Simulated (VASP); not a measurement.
A cell of AlB2 (AlB2 type) near equilibrium:

```
AlB2
1.0
    1.49423    -2.58809     0.00000
    1.49423     2.58809     0.00000
    0.00000     0.00000     3.27064
Al B
1 2
Direct
  0.00000   0.00000   0.00000
  0.33333   0.66667   0.50000
  0.66667   0.33333   0.50000
```

The numbers are results of r2SCAN meta-GGA, VASP's PBE PAW potentials (set 64) (plane waves; VASP 6.6.1), not measurements.

```
run               ΔE (meV/atom)   σxx   σyy    σzz  largest shear component, with its sign (GPa)  largest force (eV/Å)
----------------  -------------  ----  ----  -----  --------------------------------------------  --------------------
as it is                    0.0  1.36  1.36  -1.72                                          0.00                 0.000
after one change            1.6  4.88  4.88  -1.61                                          0.00                 0.000
```
Stress is in GPa, positive when the cell is compressed.

Problem. Which change was made?
A. biaxial strain of -1.5 % in the yz plane
B. biaxial strain of +1.0 % in the xy plane
C. atom 1 (Al) moved by -0.050 Å along y
D. biaxial strain of -0.5 % in the xy plane

Solution. D, biaxial strain of -0.5 % in the xy plane

The compound is AlB2 in the AlB2 type structure. The electron count is odd and the run is not spin-polarised, which forces a metal.
